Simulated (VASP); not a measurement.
# MnO2 (P-3m1) in VASP: notebook

Runs on MnO2. Level: PBE+U. Tasks: relaxation of shape and atoms at fixed volume, single point.

Everything below comes from runs of VASP 6.6.1. Logs are shortened: lines on timing, memory, paths and dates and some standing lists are left out, and cuts for length are marked.

## Step 1: The cell of the first run

The structure is trigonal, space group P-3m1 (No. 164). Conventional cell: a = 2.933 Å, b = 2.933 Å, c = 4.904 Å, α = 90.00°, β = 90.00°, γ = 120.00°. Within 2.6 Å of Mn (site symmetry -3m) lie 6 O at 1.94 Å. O (site symmetry 3m) has 3 Mn at 1.94 Å and 3 O at 2.55 Å within 2.6 Å.

## Step 2: Relaxation of shape and atoms at fixed volume, PBE+U, collinear spin, ferromagnetic start (12.18 Å³/atom)

INCAR

```
SYSTEM = MnO2
  ALGO = Normal
  EDIFF = 1E-6
  EDIFFG = -0.01
  ENCUT = 600
  GGA = PE
  IBRION = 2
  ISIF = 4
  ISMEAR = 0
  ISPIN = 2
  LASPH = .TRUE.
  LCHARG = .FALSE.
  LDAU = .TRUE.
  LDAUJ = 0 0
  LDAUL = 2 -1
  LDAUPRINT = 1
  LDAUTYPE = 2
  LDAUU = 3.9 0
  LMAXMIX = 4
  LORBIT = 11
  LREAL = .FALSE.
  LWAVE = .FALSE.
  MAGMOM = 3.14 -0.15 -0.15
  NELM = 150
  NSW = 60
  PREC = Accurate
  SIGMA = 0.05
```

KPOINTS

```
k-points
0
G
  10 10 6
  0 0 0
```

POSCAR

```
MnO2
1.0
    2.9331737904      0.0000000000      0.0000000000
   -1.4665868952      2.5402030162      0.0000000000
    0.0000000000      0.0000000000      4.9043566703
Mn O
1 2
Direct
    0.0000000000      0.0000000000      0.0000000000
    0.3333333333      0.6666666667      0.1947937262
    0.6666666667      0.3333333333      0.8052062738
```

Potentials or basis: VASP PAW PBE potentials, release 64 (Mn_pv, O).

Run with:

```sh
> cat potpaw_PBE.64/Mn_pv/POTCAR potpaw_PBE.64/O/POTCAR > POTCAR
> mpirun -np 1 vasp_std > vasp.out
```

OUTCAR:

```text
SYSTEM = MnO2
   EDIFF = 1E-6
   EDIFFG = -0.01
   ENCUT = 600
   GGA = PE
   IBRION = 2
   ISIF = 4
   ISMEAR = 0
   ISPIN = 2
   LASPH = .TRUE.
   LORBIT = 11
   LREAL = .FALSE.
   NELM = 150
   NSW = 60
   PREC = Accurate

 ion  position               nearest neighbor table
   1  0.000  0.000  0.000-   2 1.94   3 1.94   2 1.94   3 1.94   3 1.94   2 1.94
   2  0.333  0.667  0.195-   1 1.94   1 1.94   1 1.94
   3  0.667  0.333  0.805-   1 1.94   1 1.94   1 1.94

  LATTYP: Found a hexagonal cell.
 ALAT       =     2.9331737904
 C/A-ratio  =     1.6720307151

  Lattice vectors:

 A1 = (   2.9331737904,   0.0000000000,   0.0000000000)
 A2 = (  -1.4665868952,   2.5402030162,   0.0000000000)
 A3 = (   0.0000000000,   0.0000000000,   4.9043566703)

Analysis of symmetry for initial positions (statically):
=====================================================================
 Subroutine PRICEL returns:
 Original cell was already a primitive cell.

 Routine SETGRP: Setting up the symmetry group for a
 hexagonal supercell.

 Subroutine GETGRP returns: Found 12 space group operations
 (whereof 12 operations were pure point group operations)
 out of a pool of 24 trial point group operations.

The static configuration has the point symmetry D_3d.

Analysis of symmetry for dynamics (positions and initial velocities):
=====================================================================
 Subroutine PRICEL returns:
 Original cell was already a primitive cell.

 Routine SETGRP: Setting up the symmetry group for a
 hexagonal supercell.

 Subroutine GETGRP returns: Found 12 space group operations
 (whereof 12 operations were pure point group operations)
 out of a pool of 24 trial point group operations.

The dynamic configuration has the point symmetry D_3d.

Analysis of structural, dynamic, and magnetic symmetry:
=====================================================================
 Subroutine PRICEL returns:
 Original cell was already a primitive cell.

 Routine SETGRP: Setting up the symmetry group for a
 hexagonal supercell.

 Subroutine GETGRP returns: Found 12 space group operations
 (whereof 12 operations were pure point group operations)
 out of a pool of 24 trial point group operations.

The overall configuration has the point symmetry D_3d.

 Subroutine INISYM returns: Found 12 space group operations
 (whereof 12 operations are pure point group operations),
 and found     1 'primitive' translations

----------------------------------------------------------------------------------------

                                     Primitive cell

  volume of cell :      36.5417

  direct lattice vectors                    reciprocal lattice vectors
     2.933173790  0.000000000  0.000000000     0.340927634  0.196834661  0.000000000
    -1.466586895  2.540203016  0.000000000     0.000000000  0.393669322  0.000000000
     0.000000000  0.000000000  4.904356670     0.000000000  0.000000000  0.203900342

  length of vectors
     2.933173790  2.933173790  4.904356670     0.393669322  0.393669322  0.203900342

  position of ions in fractional coordinates (direct lattice)
     0.000000000  0.000000000  0.000000000
     0.333333333  0.666666667  0.194793726
     0.666666667  0.333333333  0.805206274

  ion indices of the primitive-cell ions
   primitive index   ion index
                 1           1
                 2           2
                 3           3

----------------------------------------------------------------------------------------

 KPOINTS: k-points

[... 67 lines left out ...]
   EDIFF  = 0.1E-05   stopping-criterion for ELM
   LREAL  =      F    real-space projection
   EDIFFG = -.1E-01   stopping-criterion for IOM
   NSW    =     60    number of steps for IOM
   IBRION =      2    ionic relax: 0-MD 1-quasi-New 2-CG
   NFREE  =      1    steps in history (QN), initial steepest desc. (CG)
   ISIF   =      4    stress and relaxation
   ISYM   =      2    0-nonsym 1-usesym 2-fastsym
   POTIM  = 0.5000    time-step for ionic-motion
   TEBEG  =    0.0;   TEEND  =   0.0 temperature during run
   PSTRESS=    0.0 pullay stress
   NELECT =      25.0000    total number of electrons
   NUPDOWN=      -1.0000    fix difference up-down
   EMIN   =  10.00;   EMAX   =-10.00  energy-range for DOS
   EFERMI =   0.00;   METHOD = LEGACY
   ISMEAR =     0;   SIGMA  =   0.05  broadening in eV -4-tet -1-fermi 0-gaus
   EFERMI_NEDOS =   21; number of points for ismear=-14 and -15
   IALGO  =     38    algorithm
   IMIX   =      4    mixing-type and parameters
     AMIX     =   0.40;   BMIX     =  1.00
     AMIX_MAG =   1.60;   BMIX_MAG =  1.00
  volume/ion in A,a.u.               =      12.18        82.20
  Fermi-wavevector in a.u.,A,eV,Ry     =   1.442532  2.725990 28.312338  2.080898
  Thomas-Fermi vector in A             =   2.561041
   LORBIT       =     11    0 simple, 1 ext, 2 COOP (PROOUT), +10 PAW based schemes
 LDA+U is selected, type is set to LDAUTYPE =  2
   angular momentum for each species LDAUL =     2   -1
   U (eV)           for each species LDAUU =   3.9  0.0
   J (eV)           for each species LDAUJ =   0.0  0.0
   GGA     = PE    functional components
   LHFCALC =     F    Hartree Fock is set to
   AEXX    =    0.0000 exact exchange contribution
   IVDW    =     0    specifies the selected vdW correction
   LEPSILON=     F    determine dielectric tensor
   LRPA    =     F    only Hartree local field effects (RPA)
 conjugate gradient relaxation of ions
 spin polarized calculation
 Gauss-broadening in eV      SIGMA  =   0.05
  energy-cutoff  :      600.00
  volume of cell :       36.54
 maximum number of plane-waves:      1237
   NGX = 11   NGY = 11   NGZ = 19

--------------------------------------- Ionic step        1  -------------------------------------------

 number of electron      25.0000000 magnetization       3.0000719

 Free energy of the ion-electron system (eV)
  ---------------------------------------------------
  ext. energy  EPLUGINS =         0.00000000
  ---------------------------------------------------
  free energy    TOTEN  =       -21.25472362 eV

  energy without entropy =      -21.25472362  energy(sigma->0) =      -21.25472362

------------------------ aborting loop because EDIFF is reached ----------------------------------------

  FORCE on cell =-STRESS in cart. coord.  units (eV):
  Direction    XX          YY          ZZ          XY          YZ          ZX
  --------------------------------------------------------------------------------------
  -------------------------------------------------------------------------------------
  Total       -0.4221151     -0.4221151     -0.0560518     -0.0000000      0.0000000      0.0000000
  in kB      -18.5077308    -18.5077308     -2.4576035     -0.0000000      0.0000000      0.0000000
  external PRESSURE =     -13.1576884 kB  Pullay stress =       0.0000000 kB
[... 92 lines left out ...]
  FREE ENERGIE OF THE ION-ELECTRON SYSTEM (eV)
  ---------------------------------------------------
  free  energy   TOTEN  =       -21.2574965920 eV

  energy  without entropy=      -21.2574965920  energy(sigma->0) =      -21.25749659

atom =   1  type =  1  l = 2

 onsite density matrix

spin component  1

  0.7916 -0.0000 -0.0000  0.1987  0.0000
 -0.0000  0.7319 -0.0000 -0.0000  0.1987
 -0.0000 -0.0000  0.9610 -0.0000 -0.0000
  0.1987 -0.0000 -0.0000  0.7319  0.0000
  0.0000  0.1987 -0.0000  0.0000  0.7916

spin component  2

  0.1837 -0.0000  0.0000 -0.1166  0.0000
 -0.0000  0.2005  0.0000  0.0000 -0.1166
  0.0000  0.0000  0.0735 -0.0000 -0.0000
 -0.1166  0.0000 -0.0000  0.2005 -0.0000
  0.0000 -0.1166 -0.0000 -0.0000  0.1837

 occupancies and eigenvectors

  o =  0.0735  v =  0.0000  0.0000  0.0000  0.0000  0.0000 -0.0000  0.0000  1.0000 -0.0000  0.0000      0.0000  0.0000  0.0000  0.0000  0.0000  0.0000  0.0000  0.0000  0.0000  0.0000
  o =  0.0752  v =  0.0000  0.0000  0.0000  0.0000  0.0000 -0.0004  0.6813 -0.0000 -0.0003  0.7320      0.0000  0.0000  0.0000  0.0000  0.0000  0.0000  0.0000  0.0000  0.0000  0.0000
  o =  0.0752  v =  0.0000  0.0000  0.0000  0.0000  0.0000  0.7320  0.0003 -0.0000  0.6813  0.0004      0.0000  0.0000  0.0000  0.0000  0.0000  0.0000  0.0000  0.0000  0.0000  0.0000
  o =  0.3090  v =  0.0000  0.0000  0.0000  0.0000  0.0000  0.0002  0.7320  0.0000 -0.0002 -0.6813      0.0000  0.0000  0.0000  0.0000  0.0000  0.0000  0.0000  0.0000  0.0000  0.0000
  o =  0.3090  v =  0.0000  0.0000  0.0000  0.0000  0.0000 -0.6813  0.0002  0.0000  0.7320 -0.0002      0.0000  0.0000  0.0000  0.0000  0.0000  0.0000  0.0000  0.0000  0.0000  0.0000
  o =  0.5608  v =  0.0000 -0.7577  0.0000 -0.0000  0.6525  0.0000  0.0000  0.0000  0.0000  0.0000      0.0000  0.0000  0.0000  0.0000  0.0000  0.0000  0.0000  0.0000  0.0000  0.0000
  o =  0.5608  v =  0.6525  0.0000  0.0000 -0.7577 -0.0000  0.0000  0.0000  0.0000  0.0000  0.0000      0.0000  0.0000  0.0000  0.0000  0.0000  0.0000  0.0000  0.0000  0.0000  0.0000
  o =  0.9610  v =  0.0000 -0.0000 -1.0000 -0.0000 -0.0000  0.0000  0.0000  0.0000  0.0000  0.0000      0.0000  0.0000  0.0000  0.0000  0.0000  0.0000  0.0000  0.0000  0.0000  0.0000
  o =  0.9626  v =  0.0000  0.6525 -0.0000 -0.0000  0.7577  0.0000  0.0000  0.0000  0.0000  0.0000      0.0000  0.0000  0.0000  0.0000  0.0000  0.0000  0.0000  0.0000  0.0000  0.0000
  o =  0.9626  v = -0.7577  0.0000  0.0000 -0.6525 -0.0000  0.0000  0.0000  0.0000  0.0000  0.0000      0.0000  0.0000  0.0000  0.0000  0.0000  0.0000  0.0000  0.0000  0.0000  0.0000

--------------------------------------- Ionic step        4  -------------------------------------------

 number of electron      25.0000006 magnetization       3.0000004

 Free energy of the ion-electron system (eV)
  ---------------------------------------------------
  ext. energy  EPLUGINS =         0.00000000
  ---------------------------------------------------
  free energy    TOTEN  =       -21.25760373 eV

  energy without entropy =      -21.25760373  energy(sigma->0) =      -21.25760373

 E-fermi :   1.8286     XC(G=0): -10.0615

 val. band max:        1.4528473659   @ k =   0.2000   0.0000   0.0000
 cond. band min:       3.1701698339   @ k =   0.0000   0.3000   0.3333
 fundamental gap:      1.7173224681
 Fermi energy:         1.8285610029

 spin component 1

 k-point     1 :       0.0000    0.0000    0.0000
  band No.  band energies     occupation
      1     -48.6305      1.00000
      2     -48.6288      1.00000
      3     -48.6288      1.00000
      4     -16.9686      1.00000
      5     -14.8324      1.00000
      6      -4.5620      1.00000
[... 985 lines left out ...]
  FREE ENERGIE OF THE ION-ELECTRON SYSTEM (eV)
  ---------------------------------------------------
  free  energy   TOTEN  =       -21.2576037302 eV

  energy  without entropy=      -21.2576037302  energy(sigma->0) =      -21.25760373

 reached required accuracy - stopping structural energy minimisation

 total charge

# of ion       s       p       d       tot
------------------------------------------
    1        0.342   6.434   4.820  11.595
    2        1.578   3.403   0.000   4.982
    3        1.578   3.403   0.000   4.982
--------------------------------------------------
tot          3.499  13.240   4.820  21.558

 magnetization (x)

# of ion       s       p       d       tot
------------------------------------------
    1        0.032   0.042   3.163   3.237
    2        0.002  -0.128   0.000  -0.127
    3        0.002  -0.128   0.000  -0.127
--------------------------------------------------
tot          0.036  -0.215   3.163   2.984
```

Wall time 87 s (1 thread of Intel Xeon 6975P-C (Granite Rapids), shared host); peak memory 0.23 GiB.

Results:

| Property | Result |
| --- | --- |
| Free energy | -21.2576 eV |
| Energy gained by relaxing | 1.0 meV/atom |
| Ionic steps | 4 |
| Pressure after relaxing | 0.4 GPa |
| Largest force after relaxing | 0.004 eV/Å |
| Band gap on the k mesh | 1.72 eV (least direct gap 1.90 eV) |
| Net moment | 3.00 μB per cell |
| Site moments | Mn +3.24; O -0.13 μB |
| Valence electrons inside the program's atomic spheres | Mn 11.60; O 4.98 |

Forces in eV/Å, atoms in the order of the input:
```
Mn   0.000  0.000  0.000
O    0.000  0.000 -0.004
O    0.000  0.000  0.004
```

The path:
```tsv
step	energy change (eV)	largest force (eV/Å)	pressure (GPa)	volume (Å³)
1	0.0000	0.0859	-1.32	36.54
2	-0.0017	0.0393	-0.68	36.54
3	-0.0028	0.0361	0.40	36.54
4	-0.0029	0.0042	0.36	36.54
```

Final structure:
```xyz
3
Lattice="2.9161 0.0000 0.0000 -1.4581 2.5255 0.0000 0.0000 0.0000 4.9618" Properties=species:S:1:pos:R:3 pbc="T T T"
Mn    0.0000    0.0000    0.0000
O     0.0000    1.6836    0.9575
O     1.4581    0.8418    4.0043
```

Eigenvalues of the final occupation matrices:
| site | spin | trace | eigenvalues |
| --- | --- | --- | --- |
| site 1 d | 1 | 4.01 | 0.56 0.56 0.96 0.96 0.96 |
| site 1 d | 2 | 0.84 | 0.07 0.08 0.08 0.31 0.31 |

Caveat: a cell with one magnetic atom can't hold antiferromagnetic order, which such compounds often take. The state reached can hang on the start; a lower one may exist.

## Step 3: Relaxation of shape and atoms at fixed volume, PBE+U, collinear spin, ferromagnetic start (12.68 Å³/atom)

This run uses another cell than the first one, of 12.68 Å³/atom.

INCAR

```
SYSTEM = MnO2
ALGO = Normal
EDIFF = 1E-6
EDIFFG = -0.01
ENCUT = 600
GGA = PE
IBRION = 2
ISIF = 4
ISMEAR = 0
ISPIN = 2
LASPH = .True.
LCHARG = .False.
LDAU = .True.
LDAUJ = 0 0
LDAUL = 2 -1
LDAUPRINT = 1
LDAUTYPE = 2
LDAUU = 3.9 0
LMAXMIX = 4
LORBIT = 11
LREAL = .False.
LWAVE = .False.
MAGMOM = 3.15 -0.15 -0.15
NELM = 150
NSW = 60
PREC = Accurate
SIGMA = 0.05
```

KPOINTS

```
k-points
0
Gamma
  10 10 6
  0 0 0
```

POSCAR

```
MnO2
1.0
    2.9141089039      0.0000000000      0.0000000000
   -1.4570544520      2.5236923401      0.0000000000
    0.0000000000      0.0000000000      5.1710607107
Mn O
1 2
Direct
    0.0000000000      0.0000000000      0.0000000000
    0.3333333333      0.6666666667      0.1833499332
    0.6666666667      0.3333333333      0.8166500668
```

Potentials or basis: VASP PAW PBE potentials, release 64 (Mn_pv, O).

Run with:

```sh
> cat potpaw_PBE.64/Mn_pv/POTCAR potpaw_PBE.64/O/POTCAR > POTCAR
> mpirun -np 1 vasp_std > vasp.out
```

Run time: 1.7 min. Hardware: 1 thread of Intel Xeon 6975P-C (Granite Rapids), shared host; peak memory 0.23 GiB.

It converged, with:

- Free energy: -21.2620 eV
- Energy gained by relaxing: 0.7 meV/atom
- Ionic steps: 5
- Pressure after relaxing: -0.2 GPa
- Band gap on the k mesh: 1.77 eV (least direct gap 1.94 eV)
- Net moment: 3.00 μB per cell
- Site moments: Mn +3.24; O -0.13 μB
- Valence electrons inside the program's atomic spheres: Mn 11.59; O 4.98

Stress tensor (GPa, compression positive):
```
-0.20  0.00  0.00
 0.00 -0.20  0.00
 0.00  0.00 -0.06
```

The path:
| step | energy change (eV) | largest force (eV/Å) | pressure (GPa) | volume (Å³) |
| --- | --- | --- | --- | --- |
| 1 | 0.0000 | 0.1858 | 1.42 | 38.03 |
| 2 | -0.0019 | 0.0284 | 0.44 | 38.03 |
| 3 | -0.0020 | 0.0008 | 0.25 | 38.03 |
| 4 | -0.0021 | 0.0010 | 0.09 | 38.03 |
| 5 | -0.0021 | 0.0017 | -0.15 | 38.03 |

Final structure:
```
CELL_PARAMETERS angstrom
2.92028 0.00000 0.00000
-1.46014 2.52903 0.00000
0.00000 0.00000 5.14924
ATOMIC_POSITIONS crystal
Mn 0.00000 0.00000 0.00000
O 0.33333 0.66667 0.18570
O 0.66667 0.33333 0.81430
```

Levels at points of the mesh, in eV from the valence-band top:
Spin up:
```csv
k point,band 11,band 12,band 13,band 14,band 15,band 16,band 17
"(0.00, 0.00, 0.00)",-0.77,-0.47,-0.47,-0.40,3.10,3.10,7.21
"(0.50, 0.00, 0.00)",-2.53,-1.95,-1.44,-1.16,2.28,2.96,11.98
"(0.00, 0.00, 0.50)",-1.09,-0.48,-0.48,-0.48,3.12,3.12,9.12
"(0.50, 0.00, 0.50)",-2.50,-1.92,-1.54,-0.90,2.29,2.93,11.48
```
Spin down:
```
           k point  band 7  band 8  band 9  band 10  band 11  band 12  band 13  band 14  band 15  band 16
(0.00, 0.00, 0.00)   -3.79   -3.79   -0.70    -0.70    -0.59     3.04     3.04     4.33     5.14     5.14
(0.50, 0.00, 0.00)   -3.53   -3.02   -2.08    -1.96    -1.29     3.10     3.65     3.91     4.64     5.18
(0.00, 0.00, 0.50)   -3.78   -3.54   -1.26    -0.71    -0.71     3.04     3.04     4.36     5.15     5.15
(0.50, 0.00, 0.50)   -3.67   -3.04   -2.05    -1.92    -1.03     3.11     3.65     3.92     4.61     5.16
```

Eigenvalues of the final occupation matrices:
```tsv
site	spin	trace	eigenvalues
site 1 d	1	4.01	0.56 0.56 0.96 0.96 0.96
site 1 d	2	0.84	0.07 0.07 0.07 0.31 0.31
```

Caveat: a cell with one magnetic atom can't hold antiferromagnetic order, which such compounds often take. A k mesh can miss the band edges.

(Part 1 of 2 ends here.)
